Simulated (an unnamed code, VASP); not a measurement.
Two plane-wave programs on CuW

```xyz
2
Lattice="3.0374 0.0000 0.0000 0.0000 3.0374 0.0000 0.0000 0.0000 3.0374" Properties=species:S:1:pos:R:3 pbc="T T T"
W     0.0000    0.0000    0.0000
Cu    1.5187    1.5187    1.5187
```

The cell was built by a generator and needn't be a form met in nature.

Alike in both runs: functional PBE; k mesh 6 × 6 × 6; no spin polarisation.

The unnamed code relaxed the structure, and its values are those at the end. VASP's run is a single point on that final structure, the one shown.

|  | VASP | unnamed code |
| --- | --- | --- |
| version | VASP 6.6.1 | unnamed code |
| potentials or method | VASP PAW PBE potentials, release 64 (W_sv, Cu) | PAW plane waves |
| plane-wave cutoff (eV) | 520 | 420 |
| occupations | fermi-dirac, width 0.1 eV | fermi-dirac |
| valence electrons in the cell | 25 | 33 |

VASP gave:

- gap on the k mesh at the Fermi level (eV): none
- pressure (GPa): 0.6

Q: Estimate the unnamed code's values.

A: gap on the k mesh at the Fermi level (eV): none; pressure (GPa): 0.0.

A gap of «none» marks a metal or a gap that the smearing closes. The two sets of potentials don't hold the same shells in valence.

The runs have no spin-orbit coupling, so splittings on W are missing.
